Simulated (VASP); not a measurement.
LuScO3 in VASP 6.6.1, single-point calculation

INCAR

```
ISMEAR = -1
NELM = 56
ISIF = 2
LCHARG = .FALSE.
LASPH = .TRUE.
PREC = Accurate
SIGMA = 0.02
ENCUT = 520
NBANDS = 27
LREAL = .FALSE.
IBRION = -1
NELECT = 42
LWAVE = .FALSE.
GGA = PE
EDIFF = 1E-7
NSW = 0
```

KPOINTS

```
KPOINTS created by Atomic Simulation Environment
0
Gamma
6 6 6
0 0 0
```

POSCAR

```
Lu Sc O
 1.0000000000000000
     3.9457690713000000    0.0000000000000000    0.0000000000000000
     0.0000000000000000    3.9655970566000001    0.0000000000000000
     0.0000000000000000    0.0000000000000000    3.9655970566000001
 Lu  Sc  O
   1   1   3
Cartesian
  0.0000000000000000  0.0000000000000000  0.0000000000000000
  1.9728845356499998  1.9827985283000000  1.9827985283000000
  1.9728845356499998  1.9827985283000000  0.0000000000000000
  1.9728845356499998  0.0000000000000000  1.9827985283000000
  0.0000000000000000  1.9827985283000000  1.9827985283000000
```

The recommended PBE PAW datasets give the neutral cell 38 valence electrons.

Command

```
mpirun -np 1 vasp_std
```

OSZICAR

```
N       E                     dE             d eps       ncg     rms          rms(c)
DAV:   1     0.488492143747E+03    0.48849E+03   -0.21211E+04  3263   0.188E+03
DAV:   2     0.414464560046E+02   -0.44705E+03   -0.43810E+03  3498   0.719E+02
DAV:   3    -0.140837885439E+02   -0.55530E+02   -0.53686E+02  3831   0.231E+02
DAV:   4    -0.170701380388E+02   -0.29863E+01   -0.27865E+01  3768   0.398E+01
DAV:   5    -0.172884013340E+02   -0.21826E+00   -0.20598E+00  3434   0.717E+00    0.279E+01
DAV:   6    -0.111502783367E+02    0.61381E+01   -0.56093E+01  3816   0.538E+01    0.177E+01
DAV:   7    -0.108669129025E+02    0.28337E+00   -0.39537E+00  4016   0.192E+01    0.126E+01
DAV:   8    -0.110147212341E+02   -0.14781E+00   -0.15902E+00  3672   0.152E+01    0.332E+00
DAV:   9    -0.108637080274E+02    0.15101E+00   -0.83204E-01  3896   0.952E+00    0.174E+00
DAV:  10    -0.108553254402E+02    0.83826E-02   -0.53408E-02  3392   0.186E+00    0.394E-01
DAV:  11    -0.108550257890E+02    0.29965E-03   -0.45127E-03  3878   0.595E-01    0.171E-01
DAV:  12    -0.108549922250E+02    0.33564E-04   -0.83057E-04  3522   0.221E-01    0.422E-02
DAV:  13    -0.108549764949E+02    0.15730E-04   -0.92743E-05  3829   0.878E-02    0.202E-02
DAV:  14    -0.108549715980E+02    0.48969E-05   -0.32848E-05  3684   0.389E-02    0.712E-03
DAV:  15    -0.108549713200E+02    0.27802E-06   -0.49337E-06  3716   0.179E-02    0.301E-03
DAV:  16    -0.108549711591E+02    0.16083E-06   -0.97943E-07  2168   0.761E-03    0.171E-03
DAV:  17    -0.108549712275E+02   -0.68401E-07   -0.20092E-07  1832   0.538E-03
   1 F= -.10854971E+02 E0= -.10852258E+02  d E =-.542738E-02
```

It converged. Results: pressure 109.8 GPa.

Q: Why shouldn't this run be trusted?

A: Wrong number of electrons. On sound settings PBE gives a gap of 2.29 eV on its mesh and a pressure of 4.5 GPa for the intended cell.

Time and hardware: the VASP run behind this (5 atoms in its input) took 66 s of wall time on one MPI rank of Intel Xeon Platinum 8488C. The host was shared with other jobs, which can slow a run.
